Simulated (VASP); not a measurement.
Data:

```
CELL_PARAMETERS angstrom
      2.56722     1.48219     4.62967
     -2.56722     1.48219     4.62967
      0.00000    -2.96437     4.62967
ATOMIC_POSITIONS crystal
  Li 0.28107 0.28107 0.28107
  Li 0.78107 0.78107 0.78107
  Nb 0.99913 0.99913 0.99913
  Nb 0.49913 0.49913 0.49913
  O  0.10654 0.36167 0.71869
  O  0.71869 0.10654 0.36167
  O  0.36167 0.71869 0.10654
  O  0.21869 0.86167 0.60654
  O  0.86167 0.60654 0.21869
  O  0.60654 0.21869 0.86167
```

Calculation: r2SCAN meta-GGA, VASP's PBE PAW potentials (set 64) (plane waves; VASP). Numerical set-up: 520 eV cut-off, 6×6×6 Γ-centred mesh, tetrahedra with Blöchl corrections, potentials Li_sv Nb_sv O.

Q: The job: LiNbO₃ (space group R3c), 10 atoms, r2SCAN, static run, 520 eV, 6×6×6 Γ-centred mesh, followed in the same run by the bands along high-symmetry lines (8 k-points per segment). Roughly how much core time does it take on a busy server core?

A: About 40 core-minutes (one run on a shared machine, a rough figure). The mesh had 32 irreducible k-points, to which the band lines add theirs. The run had 40 bands, up to 2880 plane waves and 22 electronic steps.

The structure comes from a measured LiNbO3 entry (R3c) of the Crystallography Open Database, whose conditions weren't checked. It was relaxed first.
